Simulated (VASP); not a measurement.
# TaSb (P-1) in VASP: further runs

The runs below take TaSb through single point, relaxation of cell and atoms, with r2SCAN.

All numbers are computed with VASP 6.6.1; they aren't measurements. Logs are shortened: lines on timing, memory, paths and dates and some standing lists are left out, and cuts for length are marked.

### Step 1. The crystal as given

The typed cell holds 2 atoms: a = 3.390 Å, b = 3.417 Å, c = 3.389 Å, α = 90.02°, β = 90.00°, γ = 90.01°.

The cell was built by a generator and needn't be a form met in nature.

### Step 2. Single point, r2SCAN

POSCAR

```
TaSb
1.0
    3.3896982771     -0.0005306657     -0.0000647631
    0.0000700076      3.4174542950     -0.0001462622
   -0.0000999519     -0.0009242581      3.3887610966
Sb Ta
1 1
Direct
    0.9952294784      0.9980602560      1.0160737066
    0.4952315216      0.4980607440      0.5160712934
```

INCAR.step1

```
SYSTEM = TaSb
PREC = Accurate
ENCUT = 520
ISMEAR = 0
SIGMA = 0.1315
LREAL = .FALSE.
LASPH = .TRUE.
NELM = 80
NBANDS = 15
GGA = PE
ALGO = Normal
EDIFF = 1E-4
LWAVE = .TRUE.
LCHARG = .FALSE.
```

INCAR.step2

```
SYSTEM = TaSb
PREC = Accurate
ENCUT = 520
EDIFF = 1E-6
ISMEAR = 0
SIGMA = 0.1315
LREAL = .FALSE.
LASPH = .TRUE.
NELM = 80
ALGO = Normal
ISIF = 2
LWAVE = .FALSE.
LCHARG = .FALSE.
METAGGA = R2SCAN
LMIXTAU = .TRUE.
NBANDS = 15
ISTART = 1
```

KPOINTS

```
Automatic mesh
0
Gamma
  5 5 5
  0.5 0 0.5
```

Potentials or basis: VASP PAW PBE potentials, release 64 (Sb, Ta_pv).

Launch:

```sh
> cat potpaw_PBE.64/Sb/POTCAR potpaw_PBE.64/Ta_pv/POTCAR > POTCAR
> cp INCAR.step1 INCAR
> mpirun -np 1 vasp_std > vasp.out
> cp INCAR.step2 INCAR
> mpirun -np 1 vasp_std > vasp.out
```

OUTCAR:

```text
SYSTEM = TaSb
   PREC = Accurate
   ENCUT = 520
   EDIFF = 1E-6
   ISMEAR = 0
   LREAL = .FALSE.
   LASPH = .TRUE.
   NELM = 80
   ISIF = 2
   METAGGA = R2SCAN
   ISTART = 1

 ion  position               nearest neighbor table
   1  0.995  0.998  0.016-   2 2.94   2 2.94   2 2.94   2 2.94   2 2.94   2 2.94   2 2.94   2 2.94

   2  0.495  0.498  0.516-   1 2.94   1 2.94   1 2.94   1 2.94   1 2.94   1 2.94   1 2.94   1 2.94

  LATTYP: Found a triclinic cell.
 ALAT       =     4.8120045708
 B/A-ratio  =     0.7042306744
 C/A-ratio  =     0.7044254155
 COS(alpha) =     0.0000485583
 COS(beta)  =     0.0001308297
 COS(gamma) =     0.7040065790

  Lattice vectors:

 A1 = (   0.0000299443,  -3.4165300369,  -3.3886148344)
 A2 = (   0.0000999519,   0.0009242581,  -3.3887610966)
 A3 = (   3.3896982771,  -0.0005306657,  -0.0000647631)

Analysis of symmetry for initial positions (statically):
=====================================================================
 Subroutine PRICEL returns:
 Original cell was already a primitive cell.

 Routine SETGRP: Setting up the symmetry group for a
 triclinic supercell.

 Subroutine GETGRP returns: Found  2 space group operations
 (whereof  1 operations were pure point group operations)
 out of a pool of  2 trial point group operations.

The static configuration has the point symmetry C_1 .
 The point group associated with its full space group is S_2 .

Analysis of symmetry for dynamics (positions and initial velocities):
=====================================================================
 Subroutine PRICEL returns:
 Original cell was already a primitive cell.

 Routine SETGRP: Setting up the symmetry group for a
 triclinic supercell.

 Subroutine GETGRP returns: Found  2 space group operations
 (whereof  1 operations were pure point group operations)
 out of a pool of  2 trial point group operations.

The dynamic configuration has the point symmetry C_1 .
 The point group associated with its full space group is S_2 .

 Subroutine INISYM returns: Found  2 space group operations
 (whereof  1 operations are pure point group operations),
 and found     1 'primitive' translations

----------------------------------------------------------------------------------------

                                     Primitive cell

  volume of cell :      39.2559

  direct lattice vectors                    reciprocal lattice vectors
     3.389698277 -0.000530666 -0.000064763     0.295011507 -0.000006043  0.000008700
     0.000070008  3.417454295 -0.000146262     0.000045811  0.292615474  0.000079810
    -0.000099952 -0.000924258  3.388761097     0.000005640  0.000012629  0.295093099

  length of vectors
     3.389698319  3.417454299  3.388761224     0.295011507  0.292615488  0.295093099

  position of ions in fractional coordinates (direct lattice)
     0.995229478  0.998060256  0.016073707
     0.495231522  0.498060744  0.516071293

  ion indices of the primitive-cell ions
   primitive index   ion index
                 1           1
                 2           2

----------------------------------------------------------------------------------------

 KPOINTS: Automatic mesh

Automatic generation of k-mesh.
 Grid dimensions read from file:
 generate k-points for:    5    5    5

 Generating k-lattice:

  Cartesian coordinates                     Fractional coordinates (reciprocal lattice)
     0.059002301 -0.000001209  0.000001740     0.200000000  0.000000000 -0.000000000
     0.000009162  0.058523095  0.000015962     0.000000000  0.200000000  0.000000000
     0.000001128  0.000002526  0.059018620     0.000000000 -0.000000000  0.200000000

  Length of vectors
     0.059002301  0.058523098  0.059018620

  Shift w.r.t. Gamma in fractional coordinates (k-lattice)
     0.500000000  0.000000000  0.500000000

 Subroutine IBZKPT returns following result:
 ===========================================

 Found     63 irreducible k-points:

 Following reciprocal coordinates:
            Coordinates               Weight
  0.100000  0.000000  0.100000      2.000000
  0.300000  0.000000  0.100000      2.000000
  0.500000  0.000000  0.100000      2.000000
 -0.300000 -0.000000  0.100000      2.000000
 -0.100000  0.000000  0.100000      2.000000
  0.100000  0.200000  0.100000      2.000000
[... 16 lines left out ...]
  0.500000 -0.200000  0.100000      2.000000
 -0.300000 -0.200000  0.100000      2.000000
 [... further k-points ...]
   k-points           NKPTS =     63   k-points in BZ     NKDIM =     63   number of bands    NBANDS=     15
   number of dos      NEDOS =    301   number of ions     NIONS =      2
   total plane-waves  NPLWV =  21952
   dimension x,y,z NGX =    28 NGY =   28 NGZ =   28
   dimension x,y,z NGXF=    56 NGYF=   56 NGZF=   56
   ions per type =               1   1
   NGX,Y,Z   is equivalent  to a cutoff of  13.73, 13.62, 13.74 a.u.
   NGXF,Y,Z  is equivalent  to a cutoff of  27.46, 27.24, 27.47 a.u.
 SYSTEM =  TaSb
   PREC   = accura    normal or accurate (medium, high low for compatibility)
   ISTART =      1    job   : 0-new  1-cont  2-samecut
   ICHARG =      0    charge: 1-file 2-atom 10-const
   ISPIN  =      1    spin polarized calculation?
   LNONCOLLINEAR =      F non collinear calculations
   LSORBIT =      F    spin-orbit coupling
   LASPH  =      T    aspherical Exc in radial PAW
   ENCUT  =  520.0 eV  38.22 Ry    6.18 a.u.   6.30  6.35  6.30*2*pi/ulx,y,z
   NELM   =     80;   NELMIN=  2; NELMDL=  0     # of ELM steps
   EDIFF  = 0.1E-05   stopping-criterion for ELM
   LREAL  =      F    real-space projection
   EDIFFG = 0.1E-04   stopping-criterion for IOM
   NSW    =      0    number of steps for IOM
   IBRION =     -1    ionic relax: 0-MD 1-quasi-New 2-CG
   NFREE  =      0    steps in history (QN), initial steepest desc. (CG)
   ISIF   =      2    stress and relaxation
   ISYM   =      2    0-nonsym 1-usesym 2-fastsym
   POTIM  = 0.5000    time-step for ionic-motion
   TEBEG  =    0.0;   TEEND  =   0.0 temperature during run
   PSTRESS=    0.0 pullay stress
   NELECT =      16.0000    total number of electrons
   NUPDOWN=      -1.0000    fix difference up-down
   EMIN   =  10.00;   EMAX   =-10.00  energy-range for DOS
   EFERMI =   0.00;   METHOD = LEGACY
   ISMEAR =     0;   SIGMA  =   0.13  broadening in eV -4-tet -1-fermi 0-gaus
   EFERMI_NEDOS =   21; number of points for ismear=-14 and -15
   IALGO  =     38    algorithm
   IMIX   =      4    mixing-type and parameters
     AMIX     =   0.40;   BMIX     =  1.00
     AMIX_MAG =   1.60;   BMIX_MAG =  1.00
  volume/ion in A,a.u.               =      19.63       132.46
  Fermi-wavevector in a.u.,A,eV,Ry     =   1.213798  2.293747 20.045555  1.473307
  Thomas-Fermi vector in A             =   2.349239
   LORBIT       =      0    0 simple, 1 ext, 2 COOP (PROOUT), +10 PAW based schemes
   METAGGA = R2SCAN    functional components
   LHFCALC =     F    Hartree Fock is set to
   AEXX    =    0.0000 exact exchange contribution
   IVDW    =     0    specifies the selected vdW correction
   LEPSILON=     F    determine dielectric tensor
   LRPA    =     F    only Hartree local field effects (RPA)
 non-spin polarized calculation
 Gauss-broadening in eV      SIGMA  =   0.13
  energy-cutoff  :      520.00
  volume of cell :       39.26
 maximum number of plane-waves:      1072
 NGX is ok and might be reduce to    28
   NGX = 13   NGY = 13   NGZ = 13

 number of electron      16.0000001 magnetization

 Free energy of the ion-electron system (eV)
  ---------------------------------------------------
  ext. energy  EPLUGINS =         0.00000000
  ---------------------------------------------------
  free energy    TOTEN  =       -73.92267313 eV

  energy without entropy =      -73.90474130  energy(sigma->0) =      -73.91370722

 E-fermi :   9.1445     XC(G=0): -12.8288

 val. band max:        9.1360721454   @ k =   0.5000  -0.2000   0.3000
 cond. band min:       9.1775110862   @ k =   0.3000  -0.4000   0.3000
 fundamental gap:      0.0414389408
 Fermi energy:         9.1445425682

 k-point     1 :       0.1000    0.0000    0.1000
  band No.  band energies     occupation
      1     -26.8984      2.00000
      2     -26.8727      2.00000
      3     -26.8709      2.00000
      4      -4.1459      2.00000
      5       6.2108      2.00000
      6       6.3628      2.00000
      7       8.3564      2.00000
      8       8.8601      1.99778
      9      10.1705      0.00000
     10      10.8692      0.00000
     11      11.6429      0.00000
     12      12.2791      0.00000
     13      15.7336      0.00000
     14      18.5505      0.00000
     15      19.3047      0.00000

 k-point     2 :       0.3000    0.0000    0.1000
  band No.  band energies     occupation
      1     -26.9730      2.00000
      2     -26.8881      2.00000
      3     -26.8605      2.00000
      4      -2.9789      2.00000
      5       3.4380      2.00000
      6       6.6953      2.00000
      7       7.7650      2.00000
      8       7.8067      2.00000
      9      10.7547      0.00000
     10      10.8489      0.00000
     11      13.2918      0.00000
     12      14.3854      0.00000
     13      16.2821      0.00000
     14      17.7990      0.00000
     15      19.4010      0.00000
[... 365 lines left out ...]
      3     -26.8494      2.00000
      4      -1.3965      2.00000
      5       1.9194      2.00000
      6       5.9578      2.00000
      7       7.6549      2.00000
      8       7.8975      2.00000
      9      10.0348      0.00000
     10      12.5752      0.00000
     11      12.8957      0.00000
     12      14.6113      0.00000
     13      15.4267      0.00000
     14      17.5382      0.00000
     15      18.2502      0.00000

 k-point    24 :      -0.3000   -0.2000    0.1000
  band No.  band energies     occupation
      1     -26.9656      2.00000
      2     -26.9444      2.00000
      3     -26.8554      2.00000
      4      -2.5120      2.00000
      5       3.8326      2.00000
      6       5.6726      2.00000
      7       7.5012      2.00000
      8       8.0701      2.00000
      9       9.8564      0.00000
     10      11.6421      0.00000
     11      12.5175      0.00000
     12      14.4100      0.00000
     13      16.2778      0.00000
     14      18.2246      0.00000
     15      19.7576      0.00000

 [... further k-points ...]

------------------------ aborting loop because EDIFF is reached ----------------------------------------

  FORCE on cell =-STRESS in cart. coord.  units (eV):
  Direction    XX          YY          ZZ          XY          YZ          ZX
  --------------------------------------------------------------------------------------
  -------------------------------------------------------------------------------------
  Total        0.0906386      0.1124073      0.0967217      0.0019556      0.0045456      0.0012506
  in kB        3.6992957      4.5877587      3.9475692      0.0798164      0.1855242      0.0510423
  external PRESSURE =       4.0782079 kB  Pullay stress =       0.0000000 kB

 VOLUME and BASIS-vectors are now :
 -----------------------------------------------------------------------------
  energy-cutoff  :      520.00
  volume of cell :       39.26
      direct lattice vectors                 reciprocal lattice vectors
     3.389698277 -0.000530666 -0.000064763     0.295011507 -0.000006043  0.000008700
     0.000070008  3.417454295 -0.000146262     0.000045811  0.292615474  0.000079810
    -0.000099952 -0.000924258  3.388761097     0.000005640  0.000012629  0.295093099

 POSITION                                       TOTAL-FORCE (eV/Angst)
 -----------------------------------------------------------------------------------
      3.37360      3.41028      0.05426        -0.000000     -0.000000     -0.000000
      1.67867      1.70136      1.74874         0.000000      0.000000      0.000000
 -----------------------------------------------------------------------------------
    total drift:                               -0.002343     -0.000577      0.002786

  FREE ENERGIE OF THE ION-ELECTRON SYSTEM (eV)
  ---------------------------------------------------
  free  energy   TOTEN  =       -73.9226731266 eV

  energy  without entropy=      -73.9047413047  energy(sigma->0) =      -73.91370722
```

It took 2.1 min on 1 thread of AMD EPYC 7R13 (Zen 3), shared host; peak memory 0.16 GiB.

What came out:

```yaml
Free_energy: -73.9227 eV
Pressure: 0.4 GPa
Band_gap_on_the_k_mesh: none (metal or under the smearing width)
```

Stress tensor (GPa, compression positive):
```
0.37 0.01 0.01
0.01 0.46 0.02
0.01 0.02 0.39
```

Caveat: the k mesh is coarse (spacing up to 0.37 Å⁻¹), so the values aren't converged; the PAW data sets were made with another functional, which shifts forces and pressure a little.

### Step 3. Relaxation of cell and atoms, r2SCAN

This run uses another cell than the first one, of 23.46 Å³/atom, 1.195 times its volume.

POSCAR

```
TaSb
1.0
    3.5968264600     -0.0801236100     -0.1170492300
   -0.0801236100      3.6962894200     -0.1004690400
   -0.1170492300     -0.1004690400      3.5371037200
Sb Ta
1 1
Direct
    0.9931430000      0.9994800000      0.9903360000
    0.4973180000      0.4966410000      0.5418090000
```

INCAR.step1

```
SYSTEM = TaSb
ALGO = Normal
EDIFF = 1E-4
ENCUT = 600
GGA = PE
ISMEAR = 0
LASPH = .TRUE.
LCHARG = .FALSE.
LREAL = .FALSE.
LWAVE = .TRUE.
NELM = 80
PREC = Accurate
SIGMA = 0.1315
```

INCAR.step2

```
SYSTEM = TaSb
ALGO = Normal
EDIFF = 1E-6
EDIFFG = -0.03
ENCUT = 600
IBRION = 2
ISIF = 3
ISMEAR = 0
ISTART = 1
LASPH = .TRUE.
LCHARG = .FALSE.
LMIXTAU = .TRUE.
LREAL = .FALSE.
LWAVE = .FALSE.
METAGGA = R2SCAN
NELM = 80
NSW = 100
PREC = Accurate
SIGMA = 0.1315
```

KPOINTS is that of step 2.

Potentials or basis: VASP PAW PBE potentials, release 64 (Sb, Ta_pv).

Launch:

```sh
> cat potpaw_PBE.64/Sb/POTCAR potpaw_PBE.64/Ta_pv/POTCAR > POTCAR
> cp INCAR.step1 INCAR
> mpirun -np 1 vasp_std > vasp.out
> cp INCAR.step2 INCAR
> mpirun -np 1 vasp_std > vasp.out
```

It took 19 min on 1 thread of AMD EPYC 7R13 (Zen 3), shared host; peak memory 0.2 GiB.

It converged, with:

| Quantity | Value |
| --- | --- |
| Free energy | -73.9240 eV |
| Relaxed volume | 19.67 Å³/atom |
| Relaxed cell | a = 3.390 Å, b = 3.421 Å, c = 3.391 Å, α = 89.99°, β = 90.00°, γ = 90.00° |
| Space group after relaxing (to 0.05 Å) | Pm-3m (No. 221) |
| Energy gained by relaxing | 306.7 meV/atom |
| Ionic steps | 14 |
| Pressure after relaxing | 0.1 GPa |
| Largest force after relaxing | 0.014 eV/Å |
| Band gap on the k mesh | none (metal or under the smearing width) |

Forces on the atoms (eV/Å):
```
Sb   0.000 -0.002 -0.014
Ta   0.000  0.002  0.014
```

Step by step:
| step | energy change (eV) | largest force (eV/Å) | pressure (GPa) | volume (Å³) |
| --- | --- | --- | --- | --- |
| 1 | 0.0000 | 0.5576 | -16.59 | 46.91 |
| 2 | 0.4303 | 1.7388 | 50.71 | 32.23 |
| 3 | -0.4918 | 0.8684 | 0.39 | 39.77 |
| 4 | -0.4932 | 0.8848 | 1.34 | 39.52 |
| 5 | -0.5820 | 0.5753 | 1.39 | 39.16 |
| 6 | -0.5821 | 0.5721 | 1.45 | 39.14 |
| 7 | -0.6027 | 0.2097 | -2.32 | 40.00 |
| 8 | -0.6027 | 0.2169 | -2.26 | 39.98 |
| 9 | -0.6104 | 0.1173 | 1.27 | 39.05 |
| 10 | -0.6122 | 0.0805 | 0.15 | 39.32 |
| 11 | -0.6132 | 0.0446 | 0.00 | 39.36 |
| 12 | -0.6133 | 0.0317 | -0.08 | 39.38 |
| 13 | -0.6133 | 0.0328 | -0.07 | 39.37 |
| 14 | -0.6134 | 0.0142 | 0.10 | 39.33 |

Final structure:
```xyz
2
Lattice="3.3903 0.0002 0.0009 -0.0003 3.4213 0.0003 -0.0008 0.0000 3.3909" Properties=species:S:1:pos:R:3 pbc="T T T"
Sb    3.3738    3.4150    0.0569
Ta    1.6784    1.7039    1.7493
```

Levels at points of the mesh, in eV from the Fermi level:
| k point | band 6 | band 7 | band 8 | band 9 | band 10 | band 11 |
| --- | --- | --- | --- | --- | --- | --- |
| (0.50, 0.00, 0.50) | -4.80 | -3.08 | 0.22 | 0.22 | 3.16 | 3.27 |

Caveat: the volume moved by over 15 % at a fixed basis, so the end points are rough; the PAW data sets were made with another functional, which shifts forces and pressure a little. Spin-orbit coupling is left out, which matters for the levels of Sb, Ta.
